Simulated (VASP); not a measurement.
Level of theory: PBE GGA with spin-orbit coupling, VASP's PBE PAW potentials (set 64) (plane waves; VASP 6.6.1).

A VASP calculation is set up with these files.

POSCAR:
```
La2O3
1
    3.9307800000     0.0000000000     0.0000000000
   -1.9653900000     3.4041550000     0.0000000000
    0.0000000000     0.0000000000     6.1119500000
La O
2 3
Direct
  0.6659100000   0.3355480000   0.7571280000
  0.3244120000   0.6562180000   0.2464500000
  0.6729510000   0.3360020000   0.3514510000
  0.3363420000   0.6731520000   0.6466030000
  0.0003850000  -0.0009200000  -0.0016320000
```

INCAR:
```
! general
SYSTEM        = La2O3
PREC          = Accurate
ENCUT         = 400
LREAL         = .FALSE.
LASPH         = .TRUE.

! electronic loop
EDIFF         = 1E-6
NELM          = 100
ALGO          = Normal
LMAXMIX       = 6

! smearing
ISMEAR        = -1
SIGMA         = 0.02

! functional
GGA           = PE
GGA_COMPAT    = .FALSE.

! spin
MAGMOM        = 0.0 0.0 0.0 0.0 0.0 0.0 0.0 0.0 0.0 0.0 0.0 0.0 0.0 0.0 0.0
LSORBIT       = .TRUE.
LNONCOLLINEAR = .TRUE.

! ions
ISIF          = 2

! output
LWAVE         = .FALSE.
LCHARG        = .FALSE.
LORBIT        = 11
```

### KPOINTS
```
K-points
0
G
6 6 4
```

POTCAR, in this order: La O (PBE.64 set). Program: vasp_ncl.

What VASP printed:

**OSZICAR**
```
       N       E                     dE             d eps       ncg     rms          rms(c)
DAV:   1     0.532229787998E+03    0.53223E+03   -0.12417E+04 13944   0.207E+03
DAV:   2     0.156110397111E+03   -0.37612E+03   -0.36222E+03 18488   0.447E+02
DAV:   3     0.334559737143E+01   -0.15276E+03   -0.14892E+03 23664   0.263E+02
DAV:   4    -0.434494907618E+02   -0.46795E+02   -0.45436E+02 26112   0.154E+02
DAV:   5    -0.476372657230E+02   -0.41878E+01   -0.41696E+01 26544   0.624E+01    0.144E+01
DAV:   6    -0.421676803876E+02    0.54696E+01   -0.43209E+01 21536   0.470E+01    0.708E+00
DAV:   7    -0.424262659504E+02   -0.25859E+00   -0.55075E+00 27080   0.272E+01    0.352E+00
DAV:   8    -0.424420857298E+02   -0.15820E-01   -0.87101E-01 25544   0.105E+01    0.122E+00
DAV:   9    -0.424260746321E+02    0.16011E-01   -0.17523E-01 26488   0.394E+00    0.349E-01
DAV:  10    -0.424293002589E+02   -0.32256E-02   -0.25846E-02 27528   0.145E+00    0.190E-01
DAV:  11    -0.424304978909E+02   -0.11976E-02   -0.25540E-03 27312   0.622E-01    0.116E-01
DAV:  12    -0.424313983202E+02   -0.90043E-03   -0.13543E-03 20848   0.338E-01    0.241E-02
DAV:  13    -0.424314150175E+02   -0.16697E-04   -0.19988E-04 26880   0.181E-01    0.150E-02
DAV:  14    -0.424314281154E+02   -0.13098E-04   -0.93464E-05 25312   0.824E-02    0.144E-02
DAV:  15    -0.424314285961E+02   -0.48064E-06   -0.11512E-05 24784   0.430E-02    0.932E-03
DAV:  16    -0.424314279099E+02    0.68620E-06   -0.11706E-05 20920   0.277E-02    0.238E-03
DAV:  17    -0.424314278697E+02    0.40183E-07   -0.56355E-07 10416   0.157E-02
   1 F= -.42431428E+02 E0= -.42431428E+02  d E =-.258520E-11  mag=     0.0000    -0.0000     0.0000
```

**OUTCAR**
```
------------------------ aborting loop because EDIFF is reached ----------------------------------------
  FORCE on cell =-STRESS in cart. coord.  units (eV):
  Direction    XX          YY          ZZ          XY          YZ          ZX
  --------------------------------------------------------------------------------------
  Total       -0.8961931     -1.3239142     -1.0953665      0.1709766     -0.1598800     -0.0789490
  in kB      -17.5567588    -25.9359745    -21.4586388      3.3494947     -3.1321091     -1.5466398
  external PRESSURE =     -21.6504573 kB  Pullay stress =       0.0000000 kB
  volume of cell :       81.78
      direct lattice vectors                 reciprocal lattice vectors
     3.930780000  0.000000000  0.000000000     0.254402434  0.146879328  0.000000000
    -1.965390000  3.404155000  0.000000000     0.000000000  0.293758657  0.000000000
     0.000000000  0.000000000  6.111950000     0.000000000  0.000000000  0.163613904
 POSITION                                       TOTAL-FORCE (eV/Angst)
 -----------------------------------------------------------------------------------
      1.95806      1.14226      4.62753         0.040146      0.028060     -0.201690
     -0.01453      2.23387      1.50629         0.179495      0.270034      0.084910
      1.98485      1.14380      2.14805        -0.228287     -0.192777      0.099559
     -0.00092      2.29151      3.95201        -0.007941     -0.151601      0.006862
     -1.96207      3.40102      6.10198         0.016587      0.046285      0.010358
 -----------------------------------------------------------------------------------
    total drift:                               -0.000184     -0.000944      0.000212
  FREE ENERGIE OF THE ION-ELECTRON SYSTEM (eV)
  ---------------------------------------------------
  free  energy   TOTEN  =       -42.4314278697 eV

  energy  without entropy=      -42.4314278697  energy(sigma->0) =      -42.43142787

 total charge

# of ion       s       p       d       f       tot
--------------------------------------------------
    1        2.017   5.700   0.637   0.242   8.597
    2        2.019   5.699   0.651   0.245   8.614
    3        1.596   3.477   0.000   0.000   5.073
    4        1.595   3.476   0.000   0.000   5.071
    5        1.582   3.396   0.000   0.000   4.978
--------------------------------------------------
tot          8.809  21.749   1.288   0.488  32.333

 magnetization (x)

# of ion       s       p       d       f       tot
--------------------------------------------------
    1        0.000   0.000   0.000   0.000   0.000
    2       -0.000   0.000   0.000  -0.000  -0.000
    3       -0.000  -0.000   0.000   0.000  -0.000
    4        0.000  -0.000   0.000   0.000  -0.000
    5       -0.000   0.000   0.000   0.000   0.000
--------------------------------------------------
tot         -0.000  -0.000   0.000  -0.000  -0.000

 magnetization (y)

# of ion       s       p       d       f       tot
--------------------------------------------------
    1        0.000  -0.000  -0.000   0.000   0.000
    2        0.000  -0.000   0.000   0.000   0.000
    3        0.000   0.000   0.000   0.000   0.000
    4        0.000  -0.000   0.000   0.000   0.000
    5        0.000   0.000   0.000   0.000   0.000
--------------------------------------------------
tot          0.000  -0.000   0.000   0.000   0.000

 magnetization (z)

# of ion       s       p       d       f       tot
--------------------------------------------------
    1       -0.000  -0.000   0.000  -0.000  -0.000
    2        0.000   0.000  -0.000   0.000   0.000
    3        0.000   0.000   0.000   0.000   0.000
    4        0.000  -0.000   0.000   0.000  -0.000
    5       -0.000  -0.000   0.000   0.000  -0.000
--------------------------------------------------
tot          0.000  -0.000   0.000   0.000   0.000

 Ion:    1  E_soc:     -0.5759579

 Ion:    2  E_soc:     -0.5764512

 Ion:    3  E_soc:     -0.0004250

 Ion:    4  E_soc:     -0.0004257

 Ion:    5  E_soc:     -0.0004874
```
(Selected blocks of OUTCAR.)

At this cut-off the stress carries a Pulay error, which pulls relaxed volumes low.

The structure comes from a computed database's La2O3 entry; how it stands against other phases isn't given here. The cell was not relaxed at this level, atoms are displaced from their ideal sites. The run is one of a series of settings (GGA_COMPAT = .FALSE., LNONCOLLINEAR = .TRUE., LSORBIT = .TRUE., MAGMOM = 0.0 0.0 0.0 0.0 0.0 0.0 0.0 0.0 0.0 0.0 0.0 0.0 0.0 0.0 0.0, program vasp_ncl against the base run), some of them coarse on purpose.
